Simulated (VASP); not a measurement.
# MoSeS in VASP: single point with PBEsol+D3(BJ)

Aim: the single point of MoSeS with PBEsol+D3(BJ).

Everything below comes from runs of VASP 6.6.1. Logs are shortened: lines on timing, memory, paths and dates and some standing lists are left out, and cuts for length are marked.

## Step 1: Starting point

The cell holds a slab with vacuum, 3 atoms: a = 3.176 Å, b = 3.176 Å, c = 24.520 Å, α = 90.00°, β = 90.00°, γ = 120.00°.

The cell was built by a generator and needn't be a form met in nature.

## Step 2: Single point, PBEsol+D3(BJ)

INCAR reads:

```
SYSTEM = MoSeS
PREC     = Accurate       ! precision mode
ENCUT    = 520            ! plane-wave cutoff, eV
EDIFF    = 1E-6           ! SCF threshold, eV
ISMEAR   = 0              ! smearing method
SIGMA    = 0.04           ! smearing width, eV
LREAL    = .False.        ! projectors in reciprocal space
LASPH    = .True.         ! aspherical terms in the spheres
NELM     = 100            ! most SCF steps
ALGO     = Normal         ! electronic algorithm
ISIF     = 2              ! what is computed and relaxed
LWAVE    = .False.        ! write WAVECAR
LCHARG   = .False.        ! write CHGCAR
LDIPOL   = .True.       
IDIPOL   = 3            
DIPOL    = 0.5 0.5 0.617
GGA      = PS             ! functional
IVDW     = 12             ! dispersion correction
NBANDS   = 20             ! bands
```

KPOINTS reads:

```
Automatic mesh
0
Gamma
  12 12 1
  0 0 0
```

POSCAR reads:

```
MoSeS
1.0
    3.1756097327      0.0000000000      0.0000000000
   -1.5878048663      2.7501587011      0.0000000000
    0.0000000000      0.0000000000     24.5200000000
S Mo Se
1 1 1
Direct
    0.0000000000      0.0000000000      0.5519639591
    0.3333333333      0.6666666667      0.6141282534
    0.0000000000      0.0000000000      0.6836489474
```

Potentials or basis: VASP PAW PBE potentials, release 64 (S, Mo_sv, Se).

On the command line:

```sh
$ cat potpaw_PBE.64/S/POTCAR potpaw_PBE.64/Mo_sv/POTCAR potpaw_PBE.64/Se/POTCAR > POTCAR
$ mpirun -np 1 vasp_std > vasp.out
```

OUTCAR:

```text
SYSTEM = MoSeS
   PREC = Accurate
   ENCUT = 520
   EDIFF = 1E-6
   ISMEAR = 0
   LREAL = .False.
   LASPH = .True.
   NELM = 100
   ISIF = 2
   GGA = PS
   IVDW = 12
 IVDW          = 12

 ion  position               nearest neighbor table
   1  0.000  0.000  0.552-   2 2.38   2 2.38   2 2.38
   2  0.333  0.667  0.614-   1 2.38   1 2.38   1 2.38   3 2.50   3 2.50   3 2.50
   3  0.000  0.000  0.684-   2 2.50   2 2.50   2 2.50

  LATTYP: Found a hexagonal cell.
 ALAT       =     3.1756097327
 C/A-ratio  =     7.7213518234

  Lattice vectors:

 A1 = (   3.1756097327,   0.0000000000,   0.0000000000)
 A2 = (  -1.5878048663,   2.7501587011,   0.0000000000)
 A3 = (   0.0000000000,   0.0000000000,  24.5200000000)

Analysis of symmetry for initial positions (statically):
=====================================================================
 Subroutine PRICEL returns:
 Original cell was already a primitive cell.

 Routine SETGRP: Setting up the symmetry group for a
 hexagonal supercell.

 Subroutine GETGRP returns: Found  6 space group operations
 (whereof  6 operations were pure point group operations)
 out of a pool of 24 trial point group operations.

The static configuration has the point symmetry C_3v.

Analysis of symmetry for dynamics (positions and initial velocities):
=====================================================================
 Subroutine PRICEL returns:
 Original cell was already a primitive cell.

 Routine SETGRP: Setting up the symmetry group for a
 hexagonal supercell.

 Subroutine GETGRP returns: Found  6 space group operations
 (whereof  6 operations were pure point group operations)
 out of a pool of 24 trial point group operations.

The dynamic configuration has the point symmetry C_3v.

 Subroutine INISYM returns: Found  6 space group operations
 (whereof  6 operations are pure point group operations),
 and found     1 'primitive' translations

----------------------------------------------------------------------------------------

                                     Primitive cell

  volume of cell :     214.1437

  direct lattice vectors                    reciprocal lattice vectors
     3.175609733  0.000000000  0.000000000     0.314900156  0.181807690  0.000000000
    -1.587804866  2.750158701  0.000000000     0.000000000  0.363615380  0.000000000
     0.000000000  0.000000000 24.520000000     0.000000000  0.000000000  0.040783034

  length of vectors
     3.175609733  3.175609733 24.520000000     0.363615380  0.363615380  0.040783034

  position of ions in fractional coordinates (direct lattice)
     0.000000000  0.000000000  0.551963959
     0.333333333  0.666666667  0.614128253
     0.000000000  0.000000000  0.683648947

  ion indices of the primitive-cell ions
   primitive index   ion index
                 1           1
                 2           2
                 3           3

----------------------------------------------------------------------------------------

 KPOINTS: Automatic mesh

Automatic generation of k-mesh.
 Grid dimensions read from file:
 generate k-points for:   12   12    1

 Generating k-lattice:

  Cartesian coordinates                     Fractional coordinates (reciprocal lattice)
     0.026241680  0.015150641  0.000000000     0.083333333 -0.000000000  0.000000000
     0.000000000  0.030301282  0.000000000     0.000000000  0.083333333  0.000000000
     0.000000000  0.000000000  0.040783034     0.000000000  0.000000000  1.000000000

  Length of vectors
     0.030301282  0.030301282  0.040783034

  Shift w.r.t. Gamma in fractional coordinates (k-lattice)
     0.000000000  0.000000000  0.000000000

 Subroutine IBZKPT returns following result:
 ===========================================

 Found     19 irreducible k-points:

 Following reciprocal coordinates:
            Coordinates               Weight
  0.000000  0.000000  0.000000      1.000000
  0.083333  0.000000  0.000000      6.000000
  0.166667  0.000000  0.000000      6.000000
  0.250000  0.000000  0.000000      6.000000
  0.333333  0.000000  0.000000      6.000000
  0.416667 -0.000000  0.000000      6.000000
[... 11 lines left out ...]
  0.333333  0.250000  0.000000     12.000000
  0.333333  0.333333  0.000000      2.000000
   k-points           NKPTS =     19   k-points in BZ     NKDIM =     19   number of bands    NBANDS=     20
   number of dos      NEDOS =    301   number of ions     NIONS =      3
   total plane-waves  NPLWV = 110592
   dimension x,y,z NGX =    24 NGY =   24 NGZ =  192
   dimension x,y,z NGXF=    48 NGYF=   48 NGZF=  384
   ions per type =               1   1   1
   NGX,Y,Z   is equivalent  to a cutoff of  12.56, 12.56, 13.02 a.u.
   NGXF,Y,Z  is equivalent  to a cutoff of  25.13, 25.13, 26.04 a.u.
 SYSTEM =  MoSeS
   PREC   = accura    normal or accurate (medium, high low for compatibility)
   ISTART =      0    job   : 0-new  1-cont  2-samecut
   ICHARG =      2    charge: 1-file 2-atom 10-const
   ISPIN  =      1    spin polarized calculation?
   LNONCOLLINEAR =      F non collinear calculations
   LSORBIT =      F    spin-orbit coupling
   LASPH  =      T    aspherical Exc in radial PAW
   ENCUT  =  520.0 eV  38.22 Ry    6.18 a.u.   5.90  5.90 45.59*2*pi/ulx,y,z
   NELM   =    100;   NELMIN=  2; NELMDL= -5     # of ELM steps
   EDIFF  = 0.1E-05   stopping-criterion for ELM
   LREAL  =      F    real-space projection
   EDIFFG = 0.1E-04   stopping-criterion for IOM
   NSW    =      0    number of steps for IOM
   IBRION =     -1    ionic relax: 0-MD 1-quasi-New 2-CG
   NFREE  =      0    steps in history (QN), initial steepest desc. (CG)
   ISIF   =      2    stress and relaxation
   ISYM   =      2    0-nonsym 1-usesym 2-fastsym
   POTIM  = 0.5000    time-step for ionic-motion
   TEBEG  =    0.0;   TEEND  =   0.0 temperature during run
   PSTRESS=    0.0 pullay stress
   NELECT =      26.0000    total number of electrons
   NUPDOWN=      -1.0000    fix difference up-down
   EMIN   =  10.00;   EMAX   =-10.00  energy-range for DOS
   EFERMI =   0.00;   METHOD = LEGACY
   ISMEAR =     0;   SIGMA  =   0.04  broadening in eV -4-tet -1-fermi 0-gaus
   EFERMI_NEDOS =   21; number of points for ismear=-14 and -15
   IALGO  =     38    algorithm
   IMIX   =      4    mixing-type and parameters
     AMIX     =   0.40;   BMIX     =  1.00
     AMIX_MAG =   1.60;   BMIX_MAG =  1.00
  volume/ion in A,a.u.               =      71.38       481.70
  Fermi-wavevector in a.u.,A,eV,Ry     =   0.810645  1.531897  8.941010  0.657146
  Thomas-Fermi vector in A             =   1.919859
   LORBIT       =      0    0 simple, 1 ext, 2 COOP (PROOUT), +10 PAW based schemes
   GGA     = PS    functional components
   LHFCALC =     F    Hartree Fock is set to
   AEXX    =    0.0000 exact exchange contribution
   IVDW    =    12    specifies the selected vdW correction
   LEPSILON=     F    determine dielectric tensor
   LRPA    =     F    only Hartree local field effects (RPA)
 non-spin polarized calculation
 Gauss-broadening in eV      SIGMA  =   0.04
  energy-cutoff  :      520.00
  volume of cell :      214.14
 maximum number of plane-waves:      5810
 NGX is ok and might be reduce to    24
   NGX = 11   NGY = 11   NGZ = 91

 dipolmoment           0.000000      0.000000      0.000017 electrons x Angstroem

 number of electron      26.0000000 magnetization

 dipolmoment           0.000000      0.000000     -0.034540 electrons x Angstroem

 Free energy of the ion-electron system (eV)
  ---------------------------------------------------
  ext. energy  EPLUGINS =         0.00000000
  ---------------------------------------------------
  free energy    TOTEN  =       -22.47391701 eV

  energy without entropy =      -22.47391701  energy(sigma->0) =      -22.47391701

 E-fermi :  -2.2774     XC(G=0):  -3.2654

 val. band max:       -2.4703616673   @ k =   0.3333   0.3333   0.0000
 cond. band min:      -0.7401508905   @ k =   0.1667   0.1667   0.0000
 fundamental gap:      1.7302107767
 Fermi energy:        -2.2773800099

 k-point     1 :       0.0000    0.0000    0.0000
  band No.  band energies     occupation
      1     -63.1030      2.00000
      2     -37.3400      2.00000
      3     -37.0652      2.00000
      4     -37.0652      2.00000
      5     -16.9395      2.00000
      6     -15.5570      2.00000
[... 12 lines left out ...]
     19       3.1865      0.00000
     20       3.1877      0.00000

 k-point     2 :       0.0833    0.0000    0.0000
  band No.  band energies     occupation
      1     -63.1003      2.00000
      2     -37.3346      2.00000
      3     -37.0919      2.00000
      4     -37.0712      2.00000
      5     -16.8313      2.00000
      6     -15.5031      2.00000
[... 12 lines left out ...]
     19       3.3266      0.00000
     20       3.3647      0.00000

 k-point     3 :       0.1667    0.0000    0.0000
  band No.  band energies     occupation
      1     -63.0931      2.00000
      2     -37.3198      2.00000
      3     -37.1643      2.00000
      4     -37.0877      2.00000
      5     -16.5211      2.00000
      6     -15.3499      2.00000
[... 12 lines left out ...]
     19       3.7347      0.00000
     20       3.7810      0.00000

 k-point     4 :       0.2500    0.0000    0.0000
  band No.  band energies     occupation
      1     -63.0832      2.00000
      2     -37.2995      2.00000
      3     -37.2618      2.00000
      4     -37.1101      2.00000
      5     -16.0548      2.00000
      6     -15.1231      2.00000
[... 12 lines left out ...]
     19       4.3500      0.00000
     20       4.4265      0.00000

 k-point     5 :       0.3333    0.0000    0.0000
  band No.  band energies     occupation
      1     -63.0734      2.00000
      2     -37.3579      2.00000
      3     -37.2790      2.00000
      4     -37.1324      2.00000
      5     -15.5194      2.00000
      6     -14.8695      2.00000
[... 12 lines left out ...]
     19       4.9774      0.00000
     20       5.2360      0.00000

 k-point     6 :       0.4167   -0.0000    0.0000
  band No.  band energies     occupation
      1     -63.0661      2.00000
      2     -37.4273      2.00000
      3     -37.2640      2.00000
      4     -37.1486      2.00000
      5     -15.0641      2.00000
      6     -14.6568      2.00000
[... 12 lines left out ...]
     19       5.0207      0.00000
     20       5.2545      0.00000

 k-point     7 :       0.5000    0.0000    0.0000
  band No.  band energies     occupation
      1     -63.0634      2.00000
      2     -37.4526      2.00000
      3     -37.2585      2.00000
      4     -37.1546      2.00000
      5     -14.8817      2.00000
      6     -14.5674      2.00000
[... 12 lines left out ...]
     19       5.2364      0.00000
     20       5.5278      0.00000
[... 162 lines left out ...]
 k-point    15 :       0.3333    0.1667    0.0000
  band No.  band energies     occupation
      1     -63.0634      2.00000
      2     -37.4042      2.00000
      3     -37.2586      2.00000
      4     -37.2049      2.00000
      5     -14.9076      2.00000
      6     -14.5606      2.00000
[... 12 lines left out ...]
     19       5.6908      0.00000
     20       6.2603      0.00000

 k-point    16 :       0.4167    0.1667    0.0000
  band No.  band energies     occupation
      1     -63.0611      2.00000
      2     -37.4210      2.00000
      3     -37.2538      2.00000
      4     -37.2154      2.00000
      5     -14.7494      2.00000
      6     -14.4755      2.00000
[... 12 lines left out ...]
     19       6.2144      0.00000
     20       6.7309      0.00000

 k-point    17 :       0.2500    0.2500    0.0000
  band No.  band energies     occupation
      1     -63.0634      2.00000
      2     -37.3813      2.00000
      3     -37.2586      2.00000
      4     -37.2285      2.00000
      5     -14.9163      2.00000
      6     -14.5581      2.00000
[... 12 lines left out ...]
     19       5.6844      0.00000
     20       6.0529      0.00000

 k-point    18 :       0.3333    0.2500    0.0000
  band No.  band energies     occupation
      1     -63.0598      2.00000
      2     -37.3861      2.00000
      3     -37.2672      2.00000
      4     -37.2511      2.00000
      5     -14.6727      2.00000
      6     -14.4199      2.00000
[... 12 lines left out ...]
     19       5.5325      0.00000
     20       6.6304      0.00000

 k-point    19 :       0.3333    0.3333    0.0000
  band No.  band energies     occupation
      1     -63.0585      2.00000
      2     -37.3571      2.00000
      3     -37.3124      2.00000
      4     -37.2484      2.00000
      5     -14.5870      2.00000
      6     -14.3622      2.00000
[... 12 lines left out ...]
     19       4.7226      0.00000
     20       7.0063      0.00000

------------------------ aborting loop because EDIFF is reached ----------------------------------------

 vacuum level on the upper side and lower side of the slab       (xc-potential included)        -0.359         0.342

 Edisp (eV)   -0.81166

 E8    (eV) :    -0.5435

  FORCE on cell =-STRESS in cart. coord.  units (eV):
  Direction    XX          YY          ZZ          XY          YZ          ZX
  --------------------------------------------------------------------------------------
  -------------------------------------------------------------------------------------
  Total       0.12363     0.12363     0.26013     0.00000    -0.00000     0.00000
  in kB       0.92498     0.92498     1.94627     0.00000    -0.00000     0.00000
  external pressure =        1.27 kB  Pullay stress =        0.00 kB

 VOLUME and BASIS-vectors are now :
 -----------------------------------------------------------------------------
  energy-cutoff  :      520.00
  volume of cell :      214.14
      direct lattice vectors                 reciprocal lattice vectors
     3.175609733  0.000000000  0.000000000     0.314900156  0.181807690  0.000000000
    -1.587804866  2.750158701  0.000000000     0.000000000  0.363615380  0.000000000
     0.000000000  0.000000000 24.520000000     0.000000000  0.000000000  0.040783034

 POSITION                                       TOTAL-FORCE (eV/Angst)
 -----------------------------------------------------------------------------------
      0.00000      0.00000     13.53416         0.000000      0.000000     -0.123032
     -0.00000      1.83344     15.05842        -0.000000     -0.000000      0.069644
      0.00000      0.00000     16.76307         0.000000     -0.000000      0.053388
 -----------------------------------------------------------------------------------
    total drift:                                0.000000     -0.000000     -0.000103

  FREE ENERGIE OF THE ION-ELECTRON SYSTEM (eV)
  ---------------------------------------------------
  free  energy   TOTEN  =       -23.2855735302 eV

  energy  without entropy=      -23.2855735302  energy(sigma->0) =      -23.28557353

 vacuum level on the upper side and lower side of the slab         2.809         3.525
```

Run time: 94 s. Hardware: 1 thread of Intel Xeon Platinum 8488C (Sapphire Rapids), shared host; peak memory 0.37 GiB.

What came out:

```yaml
Free_energy: -23.2856 eV
Largest_force: 0.123 eV/Å
Band_gap_on_the_k_mesh: 1.73 eV, indirect (least direct gap 1.80 eV)
Dispersion_energy_per_atom: -0.271 eV
```

Forces on the atoms (eV/Å):
```
S    0.000  0.000 -0.123
Mo   0.000  0.000  0.070
Se   0.000  0.000  0.053
```

Caveat: the PAW data sets were made with another functional, which shifts forces and pressure a little. Expect the measured gap to be larger: semilocal functionals such as PBEsol lack the derivative discontinuity.
